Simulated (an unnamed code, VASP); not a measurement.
## GaSb: VASP beside the unnamed code

Aim: how closely do two programs agree when they are given the same cell, functional and k mesh? The cell is generated by rule, not measured, and may not be a known phase. The structure shown is the end of the unnamed-code relaxation below.

Main program and level: unnamed code; plane waves, with VASP 6.6.1 beside it; r2SCAN.

### 1. Set-up

Symmetry: I-4m2, No. 119, tetragonal system. The conventional cell has a = 4.306 Å, b = 4.306 Å, c = 6.161 Å, α = 90.00°, β = 90.00°, γ = 90.00°. Nearest to Ga lie 4 Sb at 2.65 Å. Nearest to Sb lie 4 Ga at 2.65 Å. Farther neighbours are not listed.

### 2. The unnamed code: relaxation, r2SCAN

The unnamed code runs on its default PAW (the set named soft_2) files.

This run makes the geometry at which the two programs are then compared.

input.yaml

```yaml
crystal:
  lattice:
    - [4.306, 0.0, 0.0]
    - [0.0, 4.306, 0.0]
    - [0.0, 0.0, 6.3112774803]
  atoms:
    - { symbol: Ga, position: [0.0, 0.0, 0.0] }
    - { symbol: Sb, position: [0.5, 0.0, 0.25] }
    - { symbol: Ga, position: [0.5, 0.5, 0.5] }
    - { symbol: Sb, position: [0.0, 0.5, 0.75] }
kpoints:
  mp_grid: { grid: [6, 6, 4] }
scf:
  occupations: { method: fixed }
  max_iter: 120
hamiltonian:
  xc: r2scan
output: {}
relax:
  f_tol: 0.01
  max_steps: 40
  cell: { fix: [a, b, angles] }
```

The run is started by

```
dft run input.yaml --threads 4 --pin off --max-ram 10240MiB --backend cpu --events-out ev --progress --plain --runs-dir out
```

Numbers of over 12 decimals in the logs are rounded to 6 here.

Log:

```text
Engine: dft, aarch64-unknown-linux-gnu
Pseudopotentials: kind: paw
Pseudopotential: Ga, paw, valence charge 13, recommended cutoff 500 eV (meta_gga), Ga.paw
Pseudopotential: Sb, paw, valence charge 15, recommended cutoff 500 eV (meta_gga), Sb.paw
Functional definition: r2SCAN
  parameter k0 = 0.174
  parameter k1 = 0.065
  parameter a1 = 4.9479
  exchange = r2scan_x(k0 = k0, k1 = k1, a1 = a1)
  correlation = r2scan_c
Crystal: 4 atoms, lattice volume = 117.021 Å³
Basis set: ecut = 500 eV, 2935 PW (Γ), exchange–correlation on 128×128×192 points (64 copies of the dense FFT grid, shifted against one another)
Bands: 34, of which v1, the nominal top of the filled ones, is band 28 counted from 1 (27 counted from 0)
Symmetry: 16 space group operations
Space group: I-4m2 (ITA 119), of the structure as read, at distance tolerance 4.9e-5 Å
k-points: 30 of 144 (time reversal used)
Non-local potential: Ga, projectors of the file, l = 0: 2, l = 1: 2, l = 2: 3, l = 3: 1
Non-local potential: Sb, projectors of the file, l = 0: 2, l = 1: 2, l = 2: 2, l = 3: 2
PAW form: soft (Blöchl's): semilocal exchange-correlation on the pseudo side does not see the compensation charge
PAW frozen core: Ga, regenerated for the run's functional (the file was generated under x = pbe(κ = 0.804, μ = 0.219515), c = pbe(β = 0.066725))
PAW frozen core: Sb, regenerated for the run's functional (the file was generated under x = pbe(κ = 0.804, μ = 0.219515), c = pbe(β = 0.066725))
PAW one-centre angular grid: Ga, 590 points (default); XC on 160 Gauss nodes
PAW one-centre angular grid: Sb, 590 points (default); XC on 160 Gauss nodes
Initial density: superposition of atomic densities (neutral atoms: chi_scale 0, normalization atom), corrected by the library's trained network
Initial wavefunctions: pseudopotential atomic-orbital guess
Functional: x = r2scan, c = r2scan; τ floored in thin density (d = 2e-4 eV/Å³)
SCF iter   1: F=—  HF=-20579.674894 eV  |F-HF|=—  |Δ(HF+E_count)|=         —  Δρ=7.79e-3  dr2=2.92e-2  dr2_τ=5.95e-3  ethr=1.77e-3  ⟨swp⟩=4.8  Hψ=3504  notcnv=0  defer=107
preconditioner: auto → Resta (q_TF=auto, 2.413 Å⁻¹)  ε∞=3.0  [insulator: Δε(μ)=0.143 eV  Ē_g=14.542 eV  n_scr=28 (ndim 8)  ℏωp=20.6 eV  f_vac=0.098  ε∞_Penn≈3.0]
SCF iter   2: F=—  HF=-20579.688897 eV  |F-HF|=—  |Δ(HF+E_count)|=   1.40e-2  Δρ=2.23e-3  dr2=2.64e-3  dr2_τ=7.98e-5  ethr=5.22e-5  ⟨swp⟩=2.0  Hψ=1862  notcnv=0  defer=119
SCF iter   3: F=—  HF=-20579.688453 eV  |F-HF|=—  |Δ(HF+E_count)|=   4.44e-4  Δρ=1.78e-3  dr2=1.42e-3  dr2_τ=1.65e-5  ethr=4.71e-6  ⟨swp⟩=2.0  Hψ=1566  notcnv=0  defer=90
automatic band count: iteration 3 solves 33 bands in place of 34: the levels show a gap, and the empty bands left out lie too high to hold charge; the band table lists the bands solved (type scf.n_extra_bands for more)
SCF iter   4: F=—  HF=-20579.688613 eV  |F-HF|=—  |Δ(HF+E_count)|=   1.60e-4  Δρ=5.38e-4  dr2=1.44e-4  dr2_τ=2.56e-6  ethr=2.54e-6  ⟨swp⟩=2.0  Hψ=1080  notcnv=0  defer=90
SCF iter   5: F=—  HF=-20579.688637 eV  |F-HF|=—  |Δ(HF+E_count)|=   2.41e-5  Δρ=8.64e-5  dr2=6.63e-6  dr2_τ=3.80e-8  ethr=2.58e-7  ⟨swp⟩=2.0  Hψ=1154  notcnv=0  defer=55
SCF iter   6: F=—  HF=-20579.688632 eV  |F-HF|=—  |Δ(HF+E_count)|=   4.98e-6  Δρ=1.18e-5  dr2=2.41e-7  dr2_τ=1.54e-9  ethr=1.18e-8  ⟨swp⟩=2.4  Hψ=1334  notcnv=0  defer=32
SCF iter   7: F=-20579.688632 eV  HF=-20579.688632 eV  |F-HF|=1.21e-9  |Δ(HF+E_count)|=   1.13e-7  Δρ=2.93e-6  dr2=8.14e-9  dr2_τ=1.84e-10  ethr=1.79e-10  ⟨swp⟩=4.8  Hψ=3466  notcnv=0
SCF 1 converged in 7 iterations: F = -20579.688632 eV  dr2 = 8.14e-9
  greatest PAW one-centre occupation: 0.993 electrons in one spin orbital (limit 2), on the Ga atom at site 2 (counted from 0), in its partial waves of l = 2
relax step   1: F+E_penalty+E_count = -20579.68863234 eV  Δ(F+E_penalty+E_count) = +0.000e0 eV  max|allowed force component| = 4.857e-17 eV/Å  Δτ_max = 0.0000 Å  P = -0.793 GPa  Ω = 117.021 Å³  fix = [a, b, alpha, beta, gamma]  reactions: a -0.098, b -0.098 GPa  (7 SCF iters, dr2 threshold 1.00e-7 eV, accepted)
[...]
relax step   2: F+E_penalty+E_count = -20579.70449097 eV  Δ(F+E_penalty+E_count) = -1.586e-2 eV  max|allowed force component| = 1.197e-16 eV/Å  Δτ_max = 0.0000 Å  P = +1.183 GPa  Ω = 112.886 Å³  energy of the carried Pulay correction = +7.792e-4 eV  fix = [a, b, alpha, beta, gamma]  reactions: a +1.241, b +1.241 GPa  (6 SCF iters, dr2 threshold 4.00e-7 eV, accepted)
[...]
relax step   3: F+E_penalty+E_count = -20579.70857974 eV  Δ(F+E_penalty+E_count) = -4.089e-3 eV  max|allowed force component| = 9.107e-17 eV/Å  Δτ_max = 0.0000 Å  P = +0.492 GPa  Ω = 114.244 Å³  energy of the carried Pulay correction = +5.203e-4 eV  fix = [a, b, alpha, beta, gamma]  reactions: a +0.755, b +0.755 GPa  (6 SCF iters, dr2 threshold 4.00e-7 eV, accepted)
[...]
relax step   4: F+E_penalty+E_count = -20579.70814209 eV  Δ(F+E_penalty+E_count) = +4.376e-4 eV  max|allowed force component| = 8.240e-17 eV/Å  Δτ_max = 0.0000 Å  P = +0.488 GPa  Ω = 114.244 Å³  fix = [a, b, alpha, beta, gamma]  reactions: a +0.753, b +0.753 GPa  stress off target by 4.25e-2 GPa on what of the cell is left free  SCF on the basis re-selected at this cell (its energy is not comparable with the rows above)  (6 SCF iters)
basis re-selected at this cell: Δ(F+E_penalty+E_count) = +4.376e-4 eV, ΔP = -0.004 GPa vs the last step (what re-selecting the basis moved, of the pressure what is left beyond the Pulay correction that the steps carried, after the strain that the cell walked since its last selection, with what the two solves' SCF thresholds leave and, on support functions, any second-order correction that the steps lacked; it is no measure of the basis error at this ecutwfc). The dense FFT grid was sized anew with the basis: this SCF ran on 32×32×45 points, the steps before it on 32×32×48, so part of this shift can come from that change (see relax.cell in the input reference). [rest of the remark cut]
SCF converged after 6 iterations
Free energy (F): -20579.708142 eV
Harris-Foulkes:  -20579.708142 eV  (|F-HF|=0.00e0)
Internal energy: -20579.708142 eV  (E = F + TS)
E sigma→0 (E₀):  -20579.708142 eV
Fermi energy:    7.574637 eV
--- Per-component energies (eV) ---
  E_band       = -557.840333
  E_kinetic    = 643.267564
  E_local      = -7827.870032  (includes V_loc(G=0)·N_el)
  E_nonlocal   = 1580.583741
  E_hartree    = 3608.061506
  E_xc         = -378.697590
  E_vxc        = -323.580637  (∫ρ·V_xc dr)
  E_paw        = -13213.122812  (= ΣΔE_a)
  E_vpaw       = -1866.490916  (= ΣTr[D̂ρ^β])
  E_aug_tail   = -0.000080  (compensation charges beyond the density's cutoff)
  E_vtau       = 20.126992  (kinetic-family band-sum trace: ∫τ·v_τ [+ j·A + Jᵃ·Aᵃ] dr)
  E_ewald      = -4991.636372
  E_core_change = -0.294066  (= ΣΔE_core)
  E_smearing   = -0.000000  (= −TS)
  E_closure    = -0.000000  (closes the sum)
  Σ components = -20579.708142   (vs F -20579.708142, Δ=0.00e0)
--- Forces (eV/Å), atoms counted from 1 ---
  atom   1  Ga     0.00000000    -0.00000000     0.00000000
  atom   2  Sb    -0.00000000     0.00000000    -0.00000000
  atom   3  Ga     0.00000000    -0.00000000     0.00000000
  atom   4  Sb    -0.00000000     0.00000000    -0.00000000
  max |Σ_I F_I| component: 3.12e-17 eV/Å
--- Stress (GPa, compression-positive) ---
        0.753100      -0.000000      -0.000000
       -0.000000       0.753100       0.000000
       -0.000000       0.000000      -0.042480
  P = ⅓ Tr σ = 0.4879 GPa (4.879 kbar)
--- Relaxed structure (3 steps of the walk, 3 accepted, 1 SCFs on fresh bases) ---
  F+E_penalty+E_count = -20579.70814209 eV   max|allowed force component| = 8.240e-17 eV/Å   (the final SCF, on the basis selected at the relaxed cell)
  cell:  # Å, volume = 114.2441 Å³
    - [4.306, 0.0, 0]
    - [0.0, 4.306, 0]
    - [0, 0, 6.161491]
  atoms:
    - { symbol: Ga, position: [0, 0, 0] }
    - { symbol: Sb, position: [0.5, 0, 0.25] }
    - { symbol: Ga, position: [0.5, 0.5, 0.5] }
    - { symbol: Sb, position: [0, 0.5, 0.75] }
```

Wall time 16 s (4 threads of Arm Neoverse V2, shared host); peak memory 0.61 GiB.

### 3. VASP: single point, r2SCAN

The same cell, functional and mesh now go to VASP, with its own data sets.

Lines of VASP's logs that name or quote its potential files are left out.

INCAR

```
SYSTEM = GaSb
PREC = Accurate
ENCUT = 550
EDIFF = 1E-06
NELM = 120
ISMEAR = 0
SIGMA = 0.01
LREAL = .FALSE.
ALGO = Normal
METAGGA = R2SCAN
LASPH = .TRUE.
NBANDS = 24
LORBIT = 11
LWAVE = .FALSE.
LCHARG = .FALSE.
ISIF = 2
GGA_COMPAT = .FALSE.
EFERMI = MIDGAP
LMIXTAU = .TRUE.
KPAR = 2
```

POSCAR

```
GaSb
1.0
    4.3060000000      0.0000000000      0.0000000000
    0.0000000000      4.3060000000      0.0000000000
    0.0000000000      0.0000000000      6.1614906843
Ga Sb
2 2
Direct
    0.0000000000      0.0000000000      0.0000000000
    0.5000000000      0.5000000000      0.5000000000
    0.5000000000      0.0000000000      0.2500000000
    0.0000000000      0.5000000000      0.7500000000
```

KPOINTS

```
Automatic mesh
0
Gamma
6 6 4
0 0 0
```

PAW data sets: Ga_d and Sb (PBE family, release 64).

The run is started by

```
mpirun -np 2 vasp_std
```

Log:

```text
[banner, memory and clock lines left out]
running    2 mpi-ranks, on    1 nodes
 distrk:  each k-point on    1 cores,    2 groups
 distr:  one band on    1 cores,    1 groups

 POSCAR found type information on POSCAR GaSb
 POSCAR found :  2 types and       4 ions
|                                                                             |
|               ----> ADVICE to this user running VASP <----                  |
|                                                                             |
|     You enforced a specific xc type in the INCAR file but a different       |
|     [... a line on the potential file left out ...]
|     I HOPE YOU KNOW WHAT YOU ARE DOING!                                     |
|                                                                             |

 LDA part: xc-table for (None), standard interpolation
 POSCAR, INCAR and KPOINTS ok, starting setup
 FFT: planning ... GRIDC
 FFT: planning ... GRID_SOFT
 FFT: planning ... GRID
 WAVECAR not read
 entering main loop
       N       E                     dE             d eps       ncg     rms          rms(c)
DAV:   1     0.171573480227E+03    0.17157E+03   -0.17909E+04  1456   0.200E+03
DAV:   2    -0.551951938881E+02   -0.22677E+03   -0.22150E+03  1648   0.455E+02
DAV:   3    -0.782598678627E+02   -0.23065E+02   -0.22799E+02  1784   0.117E+02
DAV:   4    -0.788284228099E+02   -0.56855E+00   -0.56831E+00  1608   0.206E+01
DAV:   5    -0.788441416582E+02   -0.15719E-01   -0.15718E-01  1864   0.319E+00    0.418E+00
DAV:   6    -0.767163436659E+02    0.21278E+01   -0.66840E-01  1624   0.119E+01    0.275E+00
DAV:   7    -0.736832966772E+02    0.30330E+01   -0.64932E-01  1496   0.714E+00    0.826E-01
DAV:   8    -0.749979129188E+02   -0.13146E+01   -0.79334E-01  1448   0.598E+00    0.301E-01
DAV:   9    -0.751354209259E+02   -0.13751E+00   -0.62539E-02  1600   0.145E+00    0.310E-01
DAV:  10    -0.751529295055E+02   -0.17509E-01   -0.12488E-02  1656   0.854E-01    0.215E-01
DAV:  11    -0.751829380114E+02   -0.30009E-01   -0.21356E-02  1472   0.975E-01    0.959E-02
DAV:  12    -0.751857593857E+02   -0.28214E-02   -0.34872E-03  1480   0.389E-01    0.422E-02
DAV:  13    -0.751870477552E+02   -0.12884E-02   -0.12682E-03  1536   0.262E-01    0.346E-02
DAV:  14    -0.751868787509E+02    0.16900E-03   -0.59799E-04  1520   0.229E-01    0.295E-02
DAV:  15    -0.751872493620E+02   -0.37061E-03   -0.30168E-04  1520   0.136E-01    0.101E-02
DAV:  16    -0.751873058525E+02   -0.56490E-04   -0.16427E-05  1744   0.373E-02    0.213E-03
DAV:  17    -0.751873124346E+02   -0.65821E-05   -0.23113E-05  1520   0.351E-02    0.188E-03
DAV:  18    -0.751873199826E+02   -0.75481E-05   -0.34191E-06  1240   0.162E-02    0.197E-03
DAV:  19    -0.751873211178E+02   -0.11352E-05   -0.71100E-07   968   0.834E-03    0.314E-04
DAV:  20    -0.751873211883E+02   -0.70491E-07   -0.34779E-07   824   0.469E-03
   1 F= -.75187321E+02 E0= -.75187321E+02  d E =0.000000E+00
```

OUTCAR, selected parts (step 3):

```text
ion  position               nearest neighbor table
   1  0.000  0.000  0.000-   3 2.65   4 2.65   4 2.65   3 2.65
   2  0.500  0.500  0.500-   3 2.65   4 2.65   3 2.65   4 2.65
   3  0.500  0.000  0.250-   1 2.65   2 2.65   2 2.65   1 2.65
   4  0.000  0.500  0.750-   1 2.65   2 2.65   1 2.65   2 2.65

  LATTYP: Found a simple tetragonal cell.
 ALAT       =     4.3060000000
 C/A-ratio  =     1.4309081942

 Subroutine GETGRP returns: Found  8 space group operations
 (whereof  8 operations were pure point group operations)

The static configuration has the point symmetry D_2d.

 Found     30 irreducible k-points:

   k-points           NKPTS =     30   k-points in BZ     NKDIM =     30   number of bands    NBANDS=     24

   dimension x,y,z NGX =    36 NGY =   36 NGZ =   48
   dimension x,y,z NGXF=    72 NGYF=   72 NGZF=   96

   ENCUT  =  550.0 eV  40.42 Ry    6.36 a.u.   8.23  8.23 11.78*2*pi/ulx,y,z

   NELECT =      36.0000    total number of electrons

 k-points in reciprocal lattice and weights: Automatic mesh
   0.00000000  0.00000000  0.00000000       0.007
   0.16666667  0.00000000  0.00000000       0.028
   0.33333333  0.00000000  0.00000000       0.028
   0.50000000  0.00000000  0.00000000       0.014
   0.16666667  0.16666667  0.00000000       0.028
   0.33333333  0.16666667  0.00000000       0.056
   0.50000000  0.16666667  0.00000000       0.028
   0.33333333  0.33333333  0.00000000       0.028
   0.50000000  0.33333333  0.00000000       0.028
[...]
0.50000000  0.33333333  0.50000000       0.028
   0.50000000  0.50000000  0.50000000       0.007

 average (electrostatic) potential at core
       1 -70.5231       2 -70.5231       3 -92.7538       4 -92.7538

 E-fermi :   4.9542

 k-point     1 :       0.0000    0.0000    0.0000
  band No.  band energies     occupation
    ...
     14       2.0535      2.00000
     15       2.0535      2.00000
     16       4.6610      2.00000
     17       4.7339      2.00000
     18       4.7339      2.00000
     19       5.1745      0.00000
     20       5.8912      0.00000
     21       6.2384      0.00000
     22       7.6750      0.00000
     23       7.6750      0.00000
    ...

 k-point     2 :       0.1667    0.0000    0.0000
  band No.  band energies     occupation
    ...
     14       1.3204      2.00000
     15       2.2363      2.00000
     16       2.6676      2.00000
     17       3.9263      2.00000
     18       4.6063      2.00000
     19       6.2138      0.00000
     20       6.3403      0.00000
     21       7.6161      0.00000
     22       7.8829      0.00000
     23       7.9483      0.00000
    ...

 k-point     3 :       0.3333    0.0000    0.0000
  band No.  band energies     occupation
    ...
     14       0.5955      2.00000
     15       0.8283      2.00000
     16       2.5348      2.00000
     17       2.7486      2.00000
     18       4.1700      2.00000
     19       6.6503      0.00000
     20       6.8780      0.00000
     21       8.5228      0.00000
     22       8.6940      0.00000
     23       9.9242      0.00000
    ...

  Total        0.6157058      0.6157058      0.0549378      0.0000000      0.0000000      0.0000000
  in kB        8.6347545      8.6347545      0.7704567      0.0000000      0.0000000      0.0000000
  external PRESSURE =       6.0133219 kB  Pullay stress =       0.0000000 kB

  energy-cutoff  :      550.00
  volume of cell :      114.24
      direct lattice vectors                 reciprocal lattice vectors
     4.306000000  0.000000000  0.000000000     0.232234092  0.000000000  0.000000000
     0.000000000  4.306000000  0.000000000     0.000000000  0.232234092  0.000000000
     0.000000000  0.000000000  6.161490684     0.000000000  0.000000000  0.162298387

 POSITION                                       TOTAL-FORCE (eV/Angst)
 -----------------------------------------------------------------------------------
      0.00000      0.00000      0.00000        -0.000000     -0.000000      0.000000
      2.15300      2.15300      3.08075         0.000000      0.000000     -0.000000
      2.15300      0.00000      1.54037         0.000000      0.000000      0.000000
      0.00000      2.15300      4.62112         0.000000      0.000000      0.000000
 -----------------------------------------------------------------------------------
    total drift:                                0.000000      0.000000      0.000000

  FREE ENERGIE OF THE ION-ELECTRON SYSTEM (eV)
  ---------------------------------------------------
  free  energy   TOTEN  =       -75.1873211883 eV

  energy  without entropy=      -75.1873211883  energy(sigma->0) =      -75.18732119

 total charge
# of ion       s       p       d       tot
------------------------------------------
    1        0.873   0.772   9.965  11.610
    2        0.873   0.772   9.965  11.610
    3        1.103   1.362   0.029   2.494
    4        1.103   1.362   0.029   2.494
--------------------------------------------------
tot          3.952   4.267  19.988  28.207

[... 3 further parts left out ...]
```

The run ends at a pressure of 0.60 GPa.

### 4. Differences

Known differences besides the potentials themselves: VASP keeps PBE cores, the unnamed code makes them for the functional; fixed occupations in the unnamed code, narrow Gaussian smearing in VASP; the data sets hold 56 valence electrons in the unnamed code (on its default PAW (the set named soft_2) files) and 36 in VASP; the cutoff is 500 eV in the unnamed code and 550 eV in VASP; the unnamed code's pressure holds a Pulay correction, VASP's none. Total energies have different zeros and are not compared.

The two programs side by side:

| quantity | unnamed code | VASP | difference |
| --- | --- | --- | --- |
| pressure (GPa) | 0.49 | 0.60 | -0.11 |
| gap on the k mesh (eV) | 0.457 | 0.441 | +0.016 |

A gap on the mesh is an upper bound, since the band edges may lie between its points.

### 5. Results

```
difference in gap on the k mesh (single point, r2SCAN) : 0.016 eV
```

What this shows: The difference in gap on the k mesh is 0.016 eV (single point, r2SCAN), within the 0.08 eV picked in this series as the mark of a large difference. The data sets hold unlike numbers of valence electrons (56 in the unnamed code and 36 in VASP), so part of the differences may come from the potentials. How closely two codes agree says nothing of how well the functional describes the real material.

[Lines on the potential files, build, host, timing and source positions are cut from VASP's logs without a mark.]

[Logs are printed without paths, hosts, clocks, repeated set-up lines and the standing remarks that a program may print on its own settings, such as how far it seeks lower states.]

[Hosts, paths, dates, database ids (printed as entryN), source tags and the programs' standing remarks are cut or masked in the printed files.]

[VASP runs that did not converge can be left out without a line of their own.]
